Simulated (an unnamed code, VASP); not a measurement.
# Cross-check of InSe between VASP and the unnamed code, part 2 of 2

Aim: how closely do two programs agree when they are given the same cell, functional and k mesh? The cell is taken from a series of runs on this material, whose earlier steps may have relaxed, scaled, displaced or heated it; both programs get it as it stands.

VASP 6.6.1 and the unnamed code.

So far: The starting structure; VASP: zone-centre phonons, PBEsol, pair 1.

**3. The unnamed code: zone-centre phonons, PBEsol, pair 1**

Level of this step: the unnamed code beside VASP: Kohn-Sham DFT, plane waves, PBEsol (unnamed code).

The unnamed code runs on its PAW soft_1 files.

The same cell, functional and mesh now go to the unnamed code, which takes its cutoff from its data sets.

Contents of input.yaml:

```yaml
crystal:
  lattice:
    - [4.0360469239, 0.0, 0.0]
    - [-2.018023462, 3.495319167, 0.0]
    - [0.0, 0.0, 34.09996]
  atoms:
    - { symbol: In, position: [0.3333333333, 0.6666666667, 0.363280499] }
    - { symbol: In, position: [0.3333333333, 0.6666666667, 0.2818815481] }
    - { symbol: Se, position: [0.6666666667, 0.3333333333, 0.4002545758] }
    - { symbol: Se, position: [0.6666666667, 0.3333333333, 0.2449074713] }
  periodic: [true, true, false]
kpoints:
  mp_grid: { grid: [9, 9, 1] }
hamiltonian:
  xc: pbesol
  pseudopotentials: { kind: paw, paw: { folder: soft_1 }, xc_functional: pbe }
scf:
  occupations: { method: fixed }
output:
  eigenvalues: true
phonons:
  method: dfpt
```

Run with:

```bash
dft run input.yaml --threads 4 --pin off --max-ram 16384MiB --backend cpu --events-out ev --progress --plain --runs-dir out
```

Numbers of over 12 decimals in the logs are rounded to 6 here.

The program printed:

```text
Warning: crystal.symmetry: narrowed to the stabiliser of the run's FFT grids — unitary ops 12 → 6. A phonons.method: dfpt run fills in the rows of the dynamical matrix that it does not solve by its symmetry operations, which is exact only for operations that map its FFT grids onto themselves: filled in by any other, the frequencies could depend on the order in which like atoms are typed, or, by more than the grids' own error, on where the crystal sits among the grids' points. Excluded: 6 operations. The run can therefore solve more perturbations, solve them on more k-points, or both, and cost more. [rest of the remark cut]
Engine: dft, aarch64-unknown-linux-gnu
Pseudopotentials: kind: paw
Pseudopotential: In, paw, valence charge 13, recommended cutoff 420 eV (normal), soft_1/In.paw
Pseudopotential: Se, paw, valence charge 16, recommended cutoff 420 eV (normal), soft_1/Se.paw
Functional definition: PBEsol
  exchange = pbesol_x
  correlation = pbesol_c
Crystal: 4 atoms, lattice volume = 481.057 Å³
Basis set: ecut = 420 eV, 9425 PW (Γ), exchange–correlation on 54×54×480 points (8 copies of the dense FFT grid, shifted against one another)
Bands: 35, of which v1, the nominal top of the filled ones, is band 29 counted from 1 (28 counted from 0)
Symmetry: 12 space group operations
k-points: 25 of 81 (irreducible under 2 space group operations, time reversal used)
Non-local potential: In, projectors of the file, l = 0: 2, l = 1: 2, l = 2: 2, l = 3: 1
Non-local potential: Se, projectors of the file, l = 0: 2, l = 1: 2, l = 2: 3, l = 3: 1
PAW form: soft (Blöchl's): semilocal exchange-correlation on the pseudo side does not see the compensation charge
PAW frozen core: In, regenerated for the run's functional, and the local potential with it (the file was generated under x = pbe(κ = 0.804, μ = 0.219515), c = pbe(β = 0.066725))
PAW frozen core: Se, regenerated for the run's functional, and the local potential with it (the file was generated under x = pbe(κ = 0.804, μ = 0.219515), c = pbe(β = 0.066725))
PAW one-centre angular grid: In, 590 points (default); XC on 64 Gauss nodes
PAW one-centre angular grid: Se, 590 points (default); XC on 64 Gauss nodes
Initial density: superposition of atomic densities (neutral atoms: chi_scale 0, normalization atom)
Initial wavefunctions: pseudopotential atomic-orbital guess
Functional: x = pbesol(κ = 0.804, μ = 0.123457), c = pbesol(β = 0.046)
iter 1 solved again at ethr=2.99e-3 eV; its pass at ethr=3.10e-3 eV (dr2=1.74e0 eV) is discarded
SCF iter   1: F=—  HF=-21901.727519 eV  |F-HF|=—  |Δ(HF+E_count)|=         —  Δρ=1.42e-2  dr2=1.75e0  ethr=2.99e-3  ⟨swp⟩=1.0  Hψ=4674  notcnv=0  defer=81
preconditioner: auto → Resta (q_TF=auto, 1.918 Å⁻¹)  ε∞=1.6  [insulator: Δε(μ)=1.598 eV  Ē_g=13.546 eV  n_scr=62 (ndim 8)  ℏωp=10.4 eV  f_vac=0.734  ε∞_Penn≈1.6  vacuum switching on, ρ_ref=1.3e-2 e/Å³]
SCF iter   2: F=—  HF=-21901.340736 eV  |F-HF|=—  |Δ(HF+E_count)|=   3.87e-1  Δρ=7.29e-3  dr2=5.49e-1  ethr=2.99e-3  ⟨swp⟩=4.3  Hψ=1711  notcnv=0  defer=100
SCF iter   3: F=—  HF=-21901.271162 eV  |F-HF|=—  |Δ(HF+E_count)|=   6.96e-2  Δρ=4.04e-3  dr2=1.48e-1  ethr=9.46e-4  ⟨swp⟩=4.2  Hψ=1743  notcnv=0  defer=98
SCF iter   4: F=—  HF=-21901.251911 eV  |F-HF|=—  |Δ(HF+E_count)|=   1.93e-2  Δρ=1.69e-3  dr2=1.59e-2  ethr=2.55e-4  ⟨swp⟩=3.6  Hψ=1354  notcnv=0  defer=100
SCF iter   5: F=—  HF=-21901.249946 eV  |F-HF|=—  |Δ(HF+E_count)|=   1.96e-3  Δρ=3.86e-4  dr2=7.45e-4  ethr=2.74e-5  ⟨swp⟩=2.9  Hψ=1279  notcnv=0  defer=100
SCF iter   6: F=—  HF=-21901.250125 eV  |F-HF|=—  |Δ(HF+E_count)|=   1.79e-4  Δρ=1.11e-4  dr2=4.33e-5  ethr=1.28e-6  ⟨swp⟩=3.4  Hψ=2017  notcnv=0  defer=100
SCF iter   7: F=—  HF=-21901.250125 eV  |F-HF|=—  |Δ(HF+E_count)|=   7.20e-8  Δρ=3.25e-5  dr2=2.79e-6  ethr=7.47e-8  ⟨swp⟩=2.5  Hψ=1457  notcnv=0  defer=100
SCF iter   8: F=—  HF=-21901.250162 eV  |F-HF|=—  |Δ(HF+E_count)|=   3.68e-5  Δρ=7.79e-6  dr2=3.08e-7  ethr=4.81e-9  ⟨swp⟩=2.9  Hψ=1791  notcnv=0  defer=100
SCF iter   9: F=—  HF=-21901.250162 eV  |F-HF|=—  |Δ(HF+E_count)|=   2.62e-7  Δρ=2.95e-6  dr2=2.63e-8  ethr=5.31e-10  ⟨swp⟩=3.0  Hψ=1773  notcnv=0  defer=100
SCF iter  10: F=—  HF=-21901.250162 eV  |F-HF|=—  |Δ(HF+E_count)|=   7.84e-9  Δρ=6.15e-7  dr2=1.98e-9  ethr=4.53e-11  ⟨swp⟩=2.9  Hψ=1843  notcnv=0  defer=99
SCF iter  11: F=—  HF=-21901.250162 eV  |F-HF|=—  |Δ(HF+E_count)|=  5.64e-10  Δρ=1.62e-7  dr2=1.66e-10  ethr=3.42e-12  ⟨swp⟩=4.0  Hψ=2088  notcnv=0  defer=99
SCF iter  12: F=-21901.250162 eV  HF=-21901.250162 eV  |F-HF|=1.20e-10  |Δ(HF+E_count)|=  2.91e-11  Δρ=6.44e-8  dr2=6.37e-11  ethr=1.00e-12  ⟨swp⟩=25.9  Hψ=7948  notcnv=0
SCF 1 converged in 12 iterations: F = -21901.250162 eV  dr2 = 6.37e-11
  greatest PAW one-centre occupation: 1.000 electrons in one spin orbital (limit 2), on the Se atom at site 3 (counted from 0), in its partial waves of l = 2
DFPT response loops at Γ: preconditioner auto → none (the input reference at scf.mixing.eps_inf says where Resta's filter doesn't serve); β = 0.50; Broyden in place of MSR1
SCF converged after 12 iterations
Free energy (F): -21901.250162 eV
Harris-Foulkes:  -21901.250162 eV  (|F-HF|=1.20e-10)
Internal energy: -21901.250162 eV  (E = F + TS)
E sigma→0 (E₀):  -21901.250162 eV
Fermi energy:    -5.956415 eV
--- Per-component energies (eV) ---
  E_band       = -1637.384600
  E_kinetic    = 657.985047
  E_local      = -137006.452289  (includes V_loc(G=0)·N_el)
  E_nonlocal   = -48.253371
  E_hartree    = 68025.693896
  E_xc         = -451.294497
  E_vxc        = -358.243034  (∫ρ·V_xc dr)
  E_paw        = -12449.014460  (= ΣΔE_a)
  E_vpaw       = -933.807117  (= ΣTr[D̂ρ^β])
  E_aug_tail   = -0.000459  (compensation charges beyond the density's cutoff)
  E_ewald      = 59367.597261
  E_core_change = 2.488711  (= ΣΔE_core)
  E_smearing   = -0.000000  (= −TS)
  E_closure    = -0.000000  (closes the sum)
  Σ components = -21901.250162   (vs F -21901.250162, Δ=0.00e0)
--- Band table (eV; the first three rows and the last of 25) ---
  k-point 0: bands = [... 25 lower, -6.5409, -6.4602, -6.4602, -6.0242, -4.4807, -3.3249, -1.0387 (-1.0387°), -1.0387 (-1.0387°), ... 2 higher]
  k-point 1: bands = [... 25 lower, -7.0810, -6.6928, -6.5938, -5.9564, -3.8797, -2.7293, -1.6368 (-1.6368°), -0.9083 (-0.9083°), ... 2 higher]
  k-point 2: bands = [... 25 lower, -7.6939, -7.0364, -6.8998, -5.9964, -3.2964, -2.9826, -1.3404 (-1.3404°), -1.0437 (-1.0437°), ... 2 higher]
  k-point 24: bands = [... 25 lower, -8.3431, -8.0650, -7.5049, -6.4295, -2.9528, -2.8667, -1.9064, -0.6125, ... 2 higher]
  ° read free of the cell's end (the report's vacuum.weakly_bound_levels)
--- Phonons (Γ-DFPT): 8 representative perturbations + reference, on 25 of 81 k-points (Σ response iterations 30) ---
  ASR residual: 1.318e-4 → 0.000e0 eV/Å²; symmetrization residual: 3.936e-5 eV/Å²
  The last average, over the group as it would stand without the narrowing to the FFT grids, took up to 1.549e-5 eV/Å² of the zone centre's force constants
  ASR residual per site (eV/Å²): 4.03e-5 3.42e-5 1.29e-4 1.32e-4
  Γ frequencies (cm⁻¹): 0.00 0.00 0.00 36.28 36.28 104.89 167.34 167.34 171.40 171.40 194.45 222.55
  non-analytic LO–TO correction: not included (Born effective charges unavailable; polar crystals: no LO–TO splitting at Γ)
```

Run time: 2.1 min. Hardware: 4 threads of Arm Neoverse V1, shared host; peak memory 1.9 GiB.

In the SCF lines HF is the Harris–Foulkes energy and dr2 the Hartree energy of the density residual, in eV; the loop may stop once dr2 is under the threshold and the program's other checks hold. Hψ counts applications of the Hamiltonian.

**4. Side by side**

Known differences besides the potentials themselves: fixed occupations in the unnamed code, narrow Gaussian smearing in VASP; the unnamed code cuts the interaction across the vacuum, VASP repeats the sheet without a dipole correction; the data sets hold 58 valence electrons in the unnamed code (on its PAW soft_1 files) and 38 in VASP; the cutoff is 420 eV in the unnamed code and 500 eV in VASP; the unnamed code makes its cores anew for this functional, VASP keeps those of its PBE data sets. Total energies have different zeros and are not compared.

Both answers:

| quantity | unnamed code | VASP | difference |
| --- | --- | --- | --- |
| optical mode 1 to 2 (cm⁻¹) | 36.3 | 36.0 | +0.3 |
| optical mode 3 (cm⁻¹) | 104.9 | 105.2 | -0.27 % |
| optical mode 4 to 5 (cm⁻¹) | 167.3 | 167.6 | -0.18 % |
| optical mode 6 to 7 (cm⁻¹) | 171.4 | 171.7 | -0.19 % |
| optical mode 8 (cm⁻¹) | 194.4 | 194.6 | -0.09 % |
| optical mode 9 (cm⁻¹) | 222.6 | 223.1 | -0.25 % |

Modes are paired by rising frequency, not by their patterns, so a pair may set unlike modes beside each other; they are those without the splitting of longitudinal modes. Where the cell holds vacuum, a pressure given here is an average over it and none of the material.

**5. The unnamed code: zone-centre phonons, PBEsol, pair 2**

Second derivatives magnify differences that forces hide, and they need a tight electronic threshold.

The cell is taken from a series of runs on this material, whose earlier steps may have relaxed, scaled, displaced or heated it; both programs get it as it stands.

input.yaml, the sections that differ from step 3:

```yaml
crystal:
  lattice:
    - [4.0760077845, 0.0, 0.0]
    - [-2.0380038923, 3.4607120465, 0.0]
    - [0.0, 0.0, 34.09996]
  atoms:
    - { symbol: In, position: [0.3321264631, 0.6642529263, 0.3632819233] }
    - { symbol: In, position: [0.3321264631, 0.6642529263, 0.2818801238] }
    - { symbol: Se, position: [0.6678735369, 0.3357470737, 0.4002520981] }
    - { symbol: Se, position: [0.6678735369, 0.3357470737, 0.244909949] }
  periodic: [true, true, false]
# kpoints, hamiltonian, scf, output, phonons: as in step 3
```

The program printed:

```text
[...]
Crystal: 4 atoms, lattice volume = 481.010 Å³
Basis set: ecut = 420 eV, 9409 PW (Γ), exchange–correlation on 60×60×480 points (8 copies of the dense FFT grid, shifted against one another)
Bands: 35, of which v1, the nominal top of the filled ones, is band 29 counted from 1 (28 counted from 0)
Symmetry: 4 space group operations
[...]
k-point 24: bands = [... 25 lower, -8.3315, -8.0497, -7.5143, -6.4391, -2.9162, -2.8350, -1.8975, -0.5719, ... 2 higher]
  ° read free of the cell's end (the report's vacuum.weakly_bound_levels)
[...]
ASR residual: 8.943e-5 → 0.000e0 eV/Å²; symmetrization residual: 3.846e-5 eV/Å²
[...]
ASR residual per site (eV/Å²): 3.03e-5 2.68e-5 8.12e-5 8.94e-5
[...]
[key lines of the parts left out:]
SCF converged after 12 iterations
Free energy (F): -21901.247028 eV
Fermi energy:    -5.952254 eV
```

Elapsed: 3 min, on 4 threads of Arm Neoverse V1, shared host; peak memory 2 GiB.

**6. VASP: zone-centre phonons, PBEsol, pair 2**

The same cell, functional and mesh now go to VASP, with its own data sets.

Contents of INCAR:

```
SYSTEM = InSe
PREC = Accurate
ENCUT = 500
EDIFF = 1E-08
NELM = 120
ISMEAR = 0
SIGMA = 0.01
LREAL = .FALSE.
ALGO = Normal
GGA = PS
NBANDS = 25
LORBIT = 11
LWAVE = .FALSE.
LCHARG = .FALSE.
ISIF = 2
IBRION = 8
LASPH = .TRUE.
GGA_COMPAT = .FALSE.
EFERMI = MIDGAP
NELMDL = -8
KPAR = 2
```

Contents of POSCAR:

```
InSe
1.0
    4.0760077845      0.0000000000      0.0000000000
   -2.0380038923      3.4607120465      0.0000000000
    0.0000000000      0.0000000000     34.0999600000
In Se
2 2
Direct
    0.3321264631      0.6642529263      0.3632819233
    0.3321264631      0.6642529263      0.2818801238
    0.6678735368      0.3357470737      0.4002520981
    0.6678735368      0.3357470737      0.2449099490
```

Contents of KPOINTS:

```
Automatic mesh
0
Gamma
9 9 1
0 0 0
```

PAW data sets: In_d and Se (PBE family, release 64).

Run with:

```bash
mpirun -np 2 vasp_std
```

The program printed:

```text
[banner, memory and clock lines left out]
running    2 mpi-ranks, on    1 nodes
[...]
[... a notice as in an earlier step ...]

 LDA part: xc-table for (Slater+PW92), standard interpolation
 POSCAR, INCAR and KPOINTS ok, starting setup
[...]
entering main loop
       N       E                     dE             d eps       ncg     rms          rms(c)
DAV:   1     0.298043924031E+03    0.29804E+03   -0.14411E+04  1394   0.112E+03
DAV:   2     0.180516690556E+02   -0.27999E+03   -0.27583E+03  1515   0.285E+02
DAV:   3    -0.149764560186E+02   -0.33028E+02   -0.32832E+02  1633   0.123E+02
DAV:   4    -0.160001233121E+02   -0.10237E+01   -0.10224E+01  1517   0.274E+01
[...]
DAV:  29    -0.155501584891E+02   -0.56170E-07    0.77027E-10  1083   0.854E-05    0.211E-05
DAV:  30    -0.155501585070E+02   -0.17910E-07    0.10543E-09   905   0.572E-05    0.960E-06
DAV:  31    -0.155501585116E+02   -0.46366E-08    0.11236E-09   869   0.284E-05
   1 F= -.15550159E+02 E0= -.15550159E+02  d E =0.000000E+00
[...]
RMM:  12    -0.805010369599E-01    0.37546E-07   -0.16812E-07  2352   0.464E-05    0.133E-05
RMM:  13    -0.805010264937E-01    0.10466E-07   -0.50346E-08  2329   0.354E-05    0.117E-05
RMM:  14    -0.805010304725E-01   -0.39788E-08   -0.10640E-08  2348   0.311E-05    0.205E-06
 first order change of Fermi-energy   0.58955E-02
 force on displaced ion       3 direction 2 :   0.000  -5.154  -0.102
 Linear response progress:
  Degree of freedom:   6/  6
       N       E                     dE             d eps       ncg     rms          rms(c)
RMM:   1    -0.111786697371E+00   -0.11179E+00    0.92991E-02  2448   0.151E+00
RMM:   2    -0.110371403785E+00    0.14153E-02   -0.17751E-03  1896   0.471E-01    0.122E-01
RMM:   3    -0.110421623151E+00   -0.50219E-04   -0.75516E-04  2260   0.199E-01    0.485E-02
RMM:   4    -0.110408757321E+00    0.12866E-04   -0.14023E-04  2398   0.595E-02    0.230E-02
[...]
RMM:  16    -0.110373247356E+00    0.26708E-07    0.79801E-08  2324   0.675E-05    0.167E-05
RMM:  17    -0.110373196225E+00    0.51131E-07    0.41010E-09  2401   0.641E-05    0.844E-06
RMM:  18    -0.110373187819E+00    0.84061E-08   -0.16318E-08  2459   0.422E-05    0.435E-06
 first order change of Fermi-energy  -0.43247E+00
 force on displaced ion       3 direction 3 :   0.000  -0.110  -6.508
 Linear response finished
```

Hardware: 2 MPI ranks of AMD EPYC 9R45 (Zen 5), shared host.

From OUTCAR (step 6):

```text
  Total       -0.8624773     -0.2224486      0.0246141      0.0000000      0.0000000      0.0000000
  in kB       -2.8727902     -0.7409448      0.0819862      0.0000000      0.0000000      0.0000000
  external PRESSURE =      -1.1772496 kB  Pullay stress =       0.0000000 kB

 POSITION                                       TOTAL-FORCE (eV/Angst)
 -----------------------------------------------------------------------------------
     -0.00000      2.29879     12.38790         0.000000     -0.000272     -0.019362
     -0.00000      2.29879      9.61210         0.000000     -0.000272      0.019362
      2.03800      1.16192     13.64858        -0.000000      0.000272      0.019177
      2.03800      1.16192      8.35142        -0.000000      0.000272     -0.019177
 -----------------------------------------------------------------------------------
    total drift:                               -0.000000     -0.000009      0.000047

[... 2 further parts left out ...]
```

**7. Comparison**

What differs besides the data sets and the points named for the pairs above, as far as they apply: the data sets hold 58 valence electrons in the unnamed code (on its PAW soft_1 files) and 38 in VASP. Total energies have different zeros and are not compared.

Both answers:

| quantity | unnamed code | VASP | difference |
| --- | --- | --- | --- |
| optical mode 1 (cm⁻¹) | 36.0 | 35.5 | +0.5 |
| optical mode 2 (cm⁻¹) | 36.5 | 36.6 | -0.1 |
| optical mode 3 (cm⁻¹) | 104.9 | 105.1 | -0.22 % |
| optical mode 4 (cm⁻¹) | 166.8 | 167.1 | -0.21 % |
| optical mode 5 (cm⁻¹) | 167.7 | 168.0 | -0.17 % |
| optical mode 6 (cm⁻¹) | 171.0 | 171.4 | -0.21 % |
| optical mode 7 (cm⁻¹) | 171.7 | 171.9 | -0.15 % |
| optical mode 8 (cm⁻¹) | 194.5 | 194.6 | -0.07 % |
| optical mode 9 (cm⁻¹) | 222.5 | 223.1 | -0.23 % |

Modes are paired by rising frequency, not by their patterns, so a pair may set unlike modes beside each other; they are those without the splitting of longitudinal modes. Where the cell holds vacuum, a pressure given here is an average over it and none of the material.

**8. What came out**

- r.m.s. difference of the optical zone-centre modes, each program's sorted by frequency (zone-centre phonons, PBEsol, pair 1): 0.33 cm⁻¹
- r.m.s. difference of the optical zone-centre modes, each program's sorted by frequency (zone-centre phonons, PBEsol, pair 2): 0.33 cm⁻¹

In words: The r.m.s. difference of the optical zone-centre modes, each program's sorted by frequency is 0.33 cm⁻¹ (zone-centre phonons, PBEsol, pair 1). The data sets hold unlike numbers of valence electrons (58 in the unnamed code and 38 in VASP), so part of the differences may come from the potentials. How closely two codes agree says nothing of how well the functional describes the real material.

[Lines on the potential files, build, host, timing and source positions are cut from VASP's logs without a mark.]

[Logs are printed without paths, hosts, clocks, repeated set-up lines and the standing remarks that a program may print on its own settings, such as how far it seeks lower states.]

[Hosts, paths, dates, database ids (printed as entryN), source tags and the programs' standing remarks are cut or masked in the printed files.]

[VASP runs that did not converge can be left out without a line of their own.]
